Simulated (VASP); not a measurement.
Level of theory: PBEsol GGA, VASP's PBE PAW potentials (set 64) (plane waves; VASP). For the first row: Numerical set-up: 400 eV cut-off, 17×17×9 Γ-centred mesh, tetrahedra with Blöchl corrections, potentials Pt Au.

```tsv
system	energy (eV/atom)
PtAu (space group P-6m2)	-5.3908
Pt (fcc)	-6.9625
Au (fcc)	-3.9238
```

The PtAu cell is a hypothetical ordered structure: platinum and gold tend to unmix and form no such compound. The references are the elements' solids at the same level; no temperature or zero-point terms are added.   Spin-orbit coupling is left out, though both elements are heavy.

**Question.** What is the formation energy per atom of this ordered PtAu cell?

**Answer.** The references average (1×(-6.9625) + 1×(-3.9238))/2 = -5.4432 eV, so the formation energy is -5.3908 − (-5.4432) = 0.052 eV/atom.
